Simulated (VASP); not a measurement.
Computed with vdW-DF2, VASP's PBE PAW potentials (set 64) (plane waves; VASP).

VASP ran on this input.

File KPOINTS:
```
Automatic mesh
0
Gamma
15 15 15
0 0 0
```

### POSCAR
```
VN
3.0020080
  0.0000000000   0.7071066835   0.7071066835
  0.7071066835   0.0000000000   0.7071066835
  0.7071066835   0.7071066835   0.0000000000
V N
1 1
Direct
  0.0000000000   0.0000000000   0.0000000000
  0.5000000000   0.5000000000   0.5000000000
```

INCAR:
```
SYSTEM = VN
PREC = Accurate; ENCUT = 520; LREAL = F
LASPH = T
EDIFF = 1E-7; NELM = 100; ALGO = Normal
LMAXMIX = 4
ISMEAR = 1; SIGMA = 0.1
GGA = ML; LUSE_VDW = T; AGGAC = 0.0
ZAB_VDW = -1.8867
ISIF = 2
LWAVE = F; LCHARG = F
```

POTCAR, in this order: V_sv N (PBE.64 set). Program: vasp_std.

Output of the run:

OSZICAR:
```
       N       E                     dE             d eps       ncg     rms          rms(c)
DAV:   1     0.153974672129E+03    0.15397E+03   -0.10123E+04  3128   0.155E+03
DAV:   2    -0.114637895157E+02   -0.16544E+03   -0.15981E+03  3440   0.419E+02
DAV:   3    -0.196658710622E+02   -0.82021E+01   -0.80195E+01  3407   0.953E+01
DAV:   4    -0.197975113166E+02   -0.13164E+00   -0.13048E+00  3625   0.114E+01
DAV:   5    -0.197991425211E+02   -0.16312E-02   -0.16310E-02  3416   0.118E+00    0.245E+01
DAV:   6    -0.156287442976E+02    0.41704E+01   -0.40130E+01  3760   0.735E+01    0.131E+01
DAV:   7    -0.139289752830E+02    0.16998E+01   -0.15636E+01  3575   0.457E+01    0.865E+00
DAV:   8    -0.137352729519E+02    0.19370E+00   -0.59161E-01  3220   0.980E+00    0.438E+00
DAV:   9    -0.137090589759E+02    0.26214E-01   -0.30543E-01  4043   0.661E+00    0.115E+00
DAV:  10    -0.136921139962E+02    0.16945E-01   -0.55261E-02  3396   0.323E+00    0.228E-01
DAV:  11    -0.136930441634E+02   -0.93017E-03   -0.26502E-03  3300   0.578E-01    0.255E-01
DAV:  12    -0.136929195125E+02    0.12465E-03   -0.57296E-03  3365   0.110E+00    0.217E-01
DAV:  13    -0.136925316065E+02    0.38791E-03   -0.10182E-03  3424   0.454E-01    0.204E-02
DAV:  14    -0.136925332484E+02   -0.16420E-05   -0.50049E-05  3180   0.774E-02    0.786E-03
DAV:  15    -0.136925352768E+02   -0.20284E-05   -0.14033E-05  3275   0.482E-02    0.145E-02
DAV:  16    -0.136925340638E+02    0.12131E-05   -0.36325E-06  3120   0.282E-02    0.235E-03
DAV:  17    -0.136925342154E+02   -0.15161E-06   -0.40670E-07  3075   0.641E-03    0.166E-03
DAV:  18    -0.136925342445E+02   -0.29108E-07   -0.19307E-08  1560   0.151E-03
   1 F= -.13692534E+02 E0= -.13692243E+02  d E =-.873327E-03
```

### OUTCAR
```
------------------------ aborting loop because EDIFF is reached ----------------------------------------
  FORCE on cell =-STRESS in cart. coord.  units (eV):
  Direction    XX          YY          ZZ          XY          YZ          ZX
  --------------------------------------------------------------------------------------
  Total       -0.8909178     -0.8909178     -0.8909178      0.0000000      0.0000000      0.0000000
  in kB      -74.6152949    -74.6152949    -74.6152949      0.0000000      0.0000000      0.0000000
  external PRESSURE =     -74.6152949 kB  Pullay stress =       0.0000000 kB
  volume of cell :       19.13
      direct lattice vectors                 reciprocal lattice vectors
     0.000000000  2.122739921  2.122739921    -0.235544635  0.235544635  0.235544635
     2.122739921  0.000000000  2.122739921     0.235544635 -0.235544635  0.235544635
     2.122739921  2.122739921  0.000000000     0.235544635  0.235544635 -0.235544635
  FREE ENERGIE OF THE ION-ELECTRON SYSTEM (eV)
  ---------------------------------------------------
  free  energy   TOTEN  =       -13.6925342445 eV

  energy  without entropy=      -13.6916609177  energy(sigma->0) =      -13.69224314
```
(Selected blocks of OUTCAR.)

The compound is VN in the rock salt structure, which distorts at low temperature. This cell is one point of a volume scan, at 1.03 of the reference volume. The run is not spin-polarised, so no magnetic state was tried. VASP warned that the highest band is occupied, so more bands are needed.
